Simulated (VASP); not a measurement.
# LuSi2Os2 in VASP: a series of runs

One slab, LuSi2Os2, is run at these levels: PBE; tasks: single point.

All numbers are computed with VASP 6.6.1; they aren't measurements. Logs are shortened: lines on timing, memory, paths and dates and some standing lists are left out, and cuts for length are marked.

### Step 1. The slab as given

The cell holds a slab with vacuum, 5 atoms: a = 4.143 Å, b = 5.631 Å, c = 12.583 Å, α = 90.00°, β = 90.00°, γ = 68.25°.

The cell was built by a generator and needn't be a form met in nature.

### Step 2. Single point, PBE

File INCAR:

```
SYSTEM = LuSi2Os2
ALGO     = Fast           ! electronic algorithm
EDIFF    = 1E-6           ! SCF threshold, eV
ENCUT    = 520            ! plane-wave cutoff, eV
GGA      = PE             ! functional
ISIF     = 2              ! what is computed and relaxed
ISMEAR   = -1             ! smearing method
LASPH    = .True.         ! aspherical terms in the spheres
LCHARG   = .False.        ! write CHGCAR
LREAL    = .False.        ! projectors in reciprocal space
LWAVE    = .False.        ! write WAVECAR
NBANDS   = 32             ! bands
NELM     = 80             ! most SCF steps
PREC     = Accurate       ! precision mode
SIGMA    = 0.1            ! smearing width, eV
```

File KPOINTS:

```
k-points
0
Gamma
  4 3 2
  0 0 0
```

File POSCAR:

```
LuSi2Os2
1.0
    4.1430110000      0.0000000000      0.0000000000
    2.0871290000      5.2303480000      0.0000000000
    0.0000000000      0.0000000000     12.5826730000
Os Lu Si
2 1 2
Direct
    0.1230069694      0.6838105227      0.2059606890
    0.7395432712      0.5562866945      0.0463442863
    0.8579250730      0.2730458853      0.2446612099
    0.3054456081      0.3553778831      0.0638959623
    0.5154569122      0.8916724088      0.1526227376
```

Potentials or basis: VASP PAW PBE potentials, release 64 (Os, Lu, Si).

Command:

```sh
> cat potpaw_PBE.64/Os/POTCAR potpaw_PBE.64/Lu/POTCAR potpaw_PBE.64/Si/POTCAR > POTCAR
> mpirun -np 1 vasp_std > vasp.out
```

OUTCAR:

```text
SYSTEM = LuSi2Os2
   EDIFF = 1E-6
   ENCUT = 520
   GGA = PE
   ISIF = 2
   ISMEAR = -1
   LASPH = .True.
   LREAL = .False.
   NELM = 80
   PREC = Accurate

 ion  position               nearest neighbor table
   1  0.123  0.684  0.206-   5 2.42   5 2.44   4 2.48   2 2.81   3 2.95   3 3.10   2 3.12   3 3.12

   2  0.740  0.556  0.046-   4 2.20   5 2.22   4 2.46   1 2.81   3 2.90   1 3.12
   3  0.858  0.273  0.245-   2 2.90   1 2.95   5 3.01   4 3.08   1 3.10   1 3.12   4 3.14   5 3.20
                             5 3.44
   4  0.305  0.355  0.064-   2 2.20   2 2.46   1 2.48   5 2.67   3 3.08   3 3.14
   5  0.515  0.892  0.153-   2 2.22   1 2.42   1 2.44   4 2.67   3 3.01   3 3.20   3 3.44

  LATTYP: Found a simple monoclinic cell.
 ALAT       =     4.1430110000
 B/A-ratio  =     3.0370841400
 C/A-ratio  =     1.3564753839
 COS(beta)  =    -0.3658223041

  Lattice vectors:

 A1 = (   4.1430110000,   0.0000000000,   0.0000000000)
 A2 = (   0.0000000000,   0.0000000000, -12.5826730000)
 A3 = (  -2.0558820000,   5.2303480000,   0.0000000000)

Analysis of symmetry for initial positions (statically):
=====================================================================
 Subroutine PRICEL returns:
 Original cell was already a primitive cell.

 Routine SETGRP: Setting up the symmetry group for a
 simple monoclinic supercell.

 Subroutine GETGRP returns: Found  1 space group operations
 (whereof  1 operations were pure point group operations)
 out of a pool of  4 trial point group operations.

The static configuration has the point symmetry C_1 .

Analysis of symmetry for dynamics (positions and initial velocities):
=====================================================================
 Subroutine PRICEL returns:
 Original cell was already a primitive cell.

 Routine SETGRP: Setting up the symmetry group for a
 simple monoclinic supercell.

 Subroutine GETGRP returns: Found  1 space group operations
 (whereof  1 operations were pure point group operations)
 out of a pool of  4 trial point group operations.

The dynamic configuration has the point symmetry C_1 .

 Subroutine INISYM returns: Found  1 space group operations
 (whereof  1 operations are pure point group operations),
 and found     1 'primitive' translations

----------------------------------------------------------------------------------------

                                     Primitive cell

  volume of cell :     272.6588

  direct lattice vectors                    reciprocal lattice vectors
     4.143011000  0.000000000  0.000000000     0.241370346 -0.096316928  0.000000000
     2.087129000  5.230348000  0.000000000     0.000000000  0.191191867  0.000000000
     0.000000000  0.000000000 12.582673000     0.000000000  0.000000000  0.079474369

  length of vectors
     4.143011000  5.631398376 12.582673000     0.259878038  0.191191867  0.079474369

  position of ions in fractional coordinates (direct lattice)
     0.123006969  0.683810523  0.205960689
     0.739543271  0.556286695  0.046344286
     0.857925073  0.273045885  0.244661210
     0.305445608  0.355377883  0.063895962
     0.515456912  0.891672409  0.152622738

  ion indices of the primitive-cell ions
   primitive index   ion index
                 1           1
                 2           2
                 3           3
                 4           4
                 5           5

----------------------------------------------------------------------------------------

 KPOINTS: k-points

Automatic generation of k-mesh.
 Grid dimensions read from file:
 generate k-points for:    4    3    2

 Generating k-lattice:

  Cartesian coordinates                     Fractional coordinates (reciprocal lattice)
     0.060342587 -0.024079232  0.000000000     0.250000000  0.000000000  0.000000000
     0.000000000  0.063730622  0.000000000     0.000000000  0.333333333  0.000000000
     0.000000000  0.000000000  0.039737185     0.000000000  0.000000000  0.500000000

  Length of vectors
     0.064969510  0.063730622  0.039737185

  Shift w.r.t. Gamma in fractional coordinates (k-lattice)
     0.000000000  0.000000000  0.000000000

 Subroutine IBZKPT returns following result:
 ===========================================

 Found     14 irreducible k-points:

 Following reciprocal coordinates:
            Coordinates               Weight
  0.000000  0.000000  0.000000      1.000000
  0.250000 -0.000000  0.000000      2.000000
  0.500000 -0.000000  0.000000      1.000000
  0.000000  0.333333  0.000000      2.000000
  0.250000  0.333333  0.000000      2.000000
  0.500000  0.333333  0.000000      2.000000
 -0.250000  0.333333  0.000000      2.000000
  0.000000  0.000000  0.500000      1.000000
  0.250000 -0.000000  0.500000      2.000000
  0.500000 -0.000000  0.500000      1.000000
  0.000000  0.333333  0.500000      2.000000
  0.250000  0.333333  0.500000      2.000000
  0.500000  0.333333  0.500000      2.000000
 -0.250000  0.333333  0.500000      2.000000
   k-points           NKPTS =     14   k-points in BZ     NKDIM =     14   number of bands    NBANDS=     32
   number of dos      NEDOS =    301   number of ions     NIONS =      5
   total plane-waves  NPLWV = 129024
   dimension x,y,z NGX =    32 NGY =   42 NGZ =   96
   dimension x,y,z NGXF=    64 NGYF=   84 NGZF=  192
   ions per type =               2   1   2
   NGX,Y,Z   is equivalent  to a cutoff of  12.84, 12.40, 12.68 a.u.
   NGXF,Y,Z  is equivalent  to a cutoff of  25.68, 24.80, 25.37 a.u.
 SYSTEM =  LuSi2Os2
   PREC   = accura    normal or accurate (medium, high low for compatibility)
   ISTART =      0    job   : 0-new  1-cont  2-samecut
   ICHARG =      2    charge: 1-file 2-atom 10-const
   ISPIN  =      1    spin polarized calculation?
   LNONCOLLINEAR =      F non collinear calculations
   LSORBIT =      F    spin-orbit coupling
   LASPH  =      T    aspherical Exc in radial PAW
   ENCUT  =  520.0 eV  38.22 Ry    6.18 a.u.   7.70 10.47 23.40*2*pi/ulx,y,z
   NELM   =     80;   NELMIN=  2; NELMDL= -5     # of ELM steps
   EDIFF  = 0.1E-05   stopping-criterion for ELM
   LREAL  =      F    real-space projection
   EDIFFG = 0.1E-04   stopping-criterion for IOM
   NSW    =      0    number of steps for IOM
   IBRION =     -1    ionic relax: 0-MD 1-quasi-New 2-CG
   NFREE  =      0    steps in history (QN), initial steepest desc. (CG)
   ISIF   =      2    stress and relaxation
   ISYM   =      2    0-nonsym 1-usesym 2-fastsym
   POTIM  = 0.5000    time-step for ionic-motion
   TEBEG  =    0.0;   TEEND  =   0.0 temperature during run
   PSTRESS=    0.0 pullay stress
   NELECT =      49.0000    total number of electrons
   NUPDOWN=      -1.0000    fix difference up-down
   EMIN   =  10.00;   EMAX   =-10.00  energy-range for DOS
   EFERMI =   0.00;   METHOD = LEGACY
   ISMEAR =    -1;   SIGMA  =   0.10  broadening in eV -4-tet -1-fermi 0-gaus
   EFERMI_NEDOS =   21; number of points for ismear=-14 and -15
   IALGO  =     68    algorithm
   IMIX   =      4    mixing-type and parameters
     AMIX     =   0.40;   BMIX     =  1.00
     AMIX_MAG =   1.60;   BMIX_MAG =  1.00
  volume/ion in A,a.u.               =      54.53       368.00
  Fermi-wavevector in a.u.,A,eV,Ry     =   0.923848  1.745819 11.612496  0.853494
  Thomas-Fermi vector in A             =   2.049529
   LORBIT       =      0    0 simple, 1 ext, 2 COOP (PROOUT), +10 PAW based schemes
   GGA     = PE    functional components
   LHFCALC =     F    Hartree Fock is set to
   AEXX    =    0.0000 exact exchange contribution
   IVDW    =     0    specifies the selected vdW correction
   LEPSILON=     F    determine dielectric tensor
   LRPA    =     F    only Hartree local field effects (RPA)
 non-spin polarized calculation
 RMM-DIIS sequential band-by-band and
  energy-cutoff  :      520.00
  volume of cell :      272.66
 maximum number of plane-waves:      7378
 NGX is ok and might be reduce to    32
   NGX = 15   NGY = 21   NGZ = 47

 number of electron      48.9999993 magnetization

 Free energy of the ion-electron system (eV)
  ---------------------------------------------------
  ext. energy  EPLUGINS =         0.00000000
  ---------------------------------------------------
  free energy    TOTEN  =       -34.31635666 eV

  energy without entropy =      -34.16827505  energy(sigma->0) =      -34.24231586

 E-fermi :  -0.7126     XC(G=0):  -5.2879

 val. band max:       -0.7763281598   @ k =   0.0000   0.0000   0.5000
 cond. band min:      -0.6579674909   @ k =   0.0000   0.0000   0.0000
 fundamental gap:      0.1183606690
 Fermi energy:        -0.7125513537

 k-point     1 :       0.0000    0.0000    0.0000
  band No.  band energies     occupation
      1     -57.3774      2.00000
      2     -28.1290      2.00000
      3     -28.0093      2.00000
      4     -27.9308      2.00000
      5     -10.4833      2.00000
      6      -8.0529      2.00000
[... 24 lines left out ...]
     31       2.0942      0.00000
     32       2.4576      0.00000

 k-point     2 :       0.2500   -0.0000    0.0000
  band No.  band energies     occupation
      1     -57.3771      2.00000
      2     -28.1270      2.00000
      3     -28.0290      2.00000
      4     -27.9297      2.00000
      5      -9.9455      2.00000
      6      -7.8745      2.00000
[... 24 lines left out ...]
     31       2.1200      0.00000
     32       2.5419      0.00000

 k-point     3 :       0.5000   -0.0000    0.0000
  band No.  band energies     occupation
      1     -57.3767      2.00000
      2     -28.1250      2.00000
      3     -28.0484      2.00000
      4     -27.9287      2.00000
      5      -9.1620      2.00000
      6      -7.9361      2.00000
[... 24 lines left out ...]
     31       2.2318      0.00000
     32       2.7460      0.00000

 k-point     4 :       0.0000    0.3333    0.0000
  band No.  band energies     occupation
      1     -57.3773      2.00000
      2     -28.1288      2.00000
      3     -28.0088      2.00000
      4     -27.9352      2.00000
      5      -9.9719      2.00000
      6      -8.7772      2.00000
[... 24 lines left out ...]
     31       2.3367      0.00000
     32       3.3338      0.00000

 k-point     5 :       0.2500    0.3333    0.0000
  band No.  band energies     occupation
      1     -57.3770      2.00000
      2     -28.1268      2.00000
      3     -28.0288      2.00000
      4     -27.9317      2.00000
      5      -9.8487      2.00000
      6      -8.0741      2.00000
[... 234 lines left out ...]
     31       2.3375      0.00000
     32       3.1898      0.00000

 k-point    12 :       0.2500    0.3333    0.5000
  band No.  band energies     occupation
      1     -57.3770      2.00000
      2     -28.1268      2.00000
      3     -28.0288      2.00000
      4     -27.9317      2.00000
      5      -9.8487      2.00000
      6      -8.0741      2.00000
[... 24 lines left out ...]
     31       2.2099      0.00000
     32       2.6911      0.00000

 k-point    13 :       0.5000    0.3333    0.5000
  band No.  band energies     occupation
      1     -57.3767      2.00000
      2     -28.1248      2.00000
      3     -28.0484      2.00000
      4     -27.9300      2.00000
      5      -9.2153      2.00000
      6      -7.8862      2.00000
[... 24 lines left out ...]
     31       2.2101      0.00000
     32       2.6428      0.00000

 k-point    14 :      -0.2500    0.3333    0.5000
  band No.  band energies     occupation
      1     -57.3770      2.00000
      2     -28.1267      2.00000
      3     -28.0285      2.00000
      4     -27.9334      2.00000
      5      -9.2200      2.00000
      6      -8.8859      2.00000
[... 24 lines left out ...]
     31       2.3258      0.00000
     32       3.1340      0.00000

------------------------ aborting loop because EDIFF is reached ----------------------------------------

  FORCE on cell =-STRESS in cart. coord.  units (eV):
  Direction    XX          YY          ZZ          XY          YZ          ZX
  --------------------------------------------------------------------------------------
  -------------------------------------------------------------------------------------
  Total       -4.2218895     -2.4186353     -2.6430981     -2.3596544      3.2557104      0.9480738
  in kB      -24.8083487    -14.2122027    -15.5311741    -13.8656233     19.1309600      5.5709998
  external PRESSURE =     -18.1839085 kB  Pullay stress =       0.0000000 kB

 VOLUME and BASIS-vectors are now :
 -----------------------------------------------------------------------------
  energy-cutoff  :      520.00
  volume of cell :      272.66
      direct lattice vectors                 reciprocal lattice vectors
     4.143011000  0.000000000  0.000000000     0.241370346 -0.096316928  0.000000000
     2.087129000  5.230348000  0.000000000     0.000000000  0.191191867  0.000000000
     0.000000000  0.000000000 12.582673000     0.000000000  0.000000000  0.079474369

 POSITION                                       TOTAL-FORCE (eV/Angst)
 -----------------------------------------------------------------------------------
      1.93682      3.57657      2.59154         0.433731      0.536614     -1.242044
      4.22498      2.90957      0.58313        -2.642831     -1.294452     -0.091902
      4.12428      1.42813      3.07849        -0.313814      0.258251     -0.927507
      2.00718      1.85875      0.80398         2.250286     -0.773811      0.699722
      3.99658      4.66376      1.92040         0.272628      1.273397      1.561731
 -----------------------------------------------------------------------------------
    total drift:                                0.001321     -0.000598     -0.002893

  FREE ENERGIE OF THE ION-ELECTRON SYSTEM (eV)
  ---------------------------------------------------
  free  energy   TOTEN  =       -34.3163566619 eV

  energy  without entropy=      -34.1682750545  energy(sigma->0) =      -34.24231586
```

It took 5.9 min on 1 thread of Intel Xeon Platinum 8488C (Sapphire Rapids), shared host; peak memory 0.45 GiB.

What came out:

```
Free energy            : -34.3164 eV
Largest force          : 2.944 eV/Å
Band gap on the k mesh : none (metal or under the smearing width)
```

Forces in eV/Å, atoms in the order of the input:
```
Os   0.434  0.537 -1.242
Os  -2.643 -1.294 -0.092
Lu  -0.314  0.258 -0.928
Si   2.250 -0.774  0.700
Si   0.273  1.273  1.562
```

Caveat: the k mesh is coarse (spacing up to 0.41 Å⁻¹), so the values aren't converged. Spin-orbit coupling is left out, which matters for the levels of Lu, Os.

[end of part 1 of 2]
